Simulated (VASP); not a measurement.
A convergence study with VASP on Yb (space group Fm-3m): one setting is varied, all else stays as given below, so the limit is that of these other settings.

```
Yb
1.0
    0.00000     2.75370     2.75370
    2.75370     0.00000     2.75370
    2.75370     2.75370     0.00000
Yb
1
Direct
  0.00000   0.00000   0.00000
```

The numbers are results of PBE GGA, VASP's PBE PAW potentials (set 64) (plane waves; VASP 6.6.1), not measurements. The tightest run used: 300 eV cut-off, 22×22×22 Γ-centred mesh, Fermi-Dirac smearing of 0.10 eV, potentials Yb_2.

The 4f electrons are frozen in the core of the lanthanide potential, so the 4f levels are missing. In divalent Yb this shell is full and carries no moment.

Problem. The settings run are 2×2×2 mesh; 3×3×3 mesh; 4×4×4 mesh; 5×5×5 mesh; 6×6×6 mesh; 7×7×7 mesh; 8×8×8 mesh; 9×9×9 mesh; 11×11×11 mesh; 12×12×12 mesh; 13×13×13 mesh; 15×15×15 mesh; 18×18×18 mesh; 20×20×20 mesh; 22×22×22 mesh. From which on does the energy per atom stay within 0.001 eV/atom of the tightest run?

Solution. From 12×12×12 mesh on: it is off by 0.0008 there and by no more than 0.001 in any finer run, while 11×11×11 mesh is off by 0.0013.
```
setting        E (eV/atom)  pressure (GPa)  irreducible k-points  difference judged (eV/atom)
-------------  -----------  --------------  --------------------  ---------------------------
2×2×2 mesh         -1.5289           -6.52                     3                       0.0663
3×3×3 mesh         -1.3016            0.67                     4                       0.1610
4×4×4 mesh         -1.5121           -0.35                     8                       0.0494
5×5×5 mesh         -1.4838           -0.66                    10                       0.0212
6×6×6 mesh         -1.4339           -0.44                    16                       0.0287
7×7×7 mesh         -1.4663           -0.50                    20                       0.0036
8×8×8 mesh         -1.4687           -0.55                    29                       0.0060
9×9×9 mesh         -1.4583           -0.51                    35                       0.0044
11×11×11 mesh      -1.4639           -0.53                    56                       0.0013
12×12×12 mesh      -1.4618           -0.52                    72                       0.0008
13×13×13 mesh      -1.4626           -0.53                    84                       0.0000
15×15×15 mesh      -1.4625           -0.52                   120                       0.0001
18×18×18 mesh      -1.4626           -0.52                   195                       0.0000
20×20×20 mesh      -1.4626           -0.52                   256                       0.0000
22×22×22 mesh      -1.4626           -0.52                   328                       0.0000
```

Left out are rungs that failed or repeat a setting and relaxations that didn't move; long series are thinned to 24 rows.

The structure is a typed Yb crystal (space group no. 225). The cell was not relaxed at this level.
